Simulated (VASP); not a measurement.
Level of theory: LDA (Ceperley-Alder, Perdew-Zunger), VASP's LDA PAW potentials (set 64) (plane waves; VASP).

Gaps are without spin-orbit coupling.

```
Item                                                  Result
---------------------------------------------  -------------
volume per atom                                16.30 Å³/atom
band gap (over mesh and band path)                   1.63 eV
smallest direct gap (over mesh and band path)        2.01 eV
```

Question: Which relaxed crystal gives these values?
A) PbF2, Fm-3m (225)
B) CsBr, Pm-3m (221)
C) SiC, P6_3mc (186)
D) Bi2O3, Pm (6)

Answer: D, Bi2O3, Pm (6)
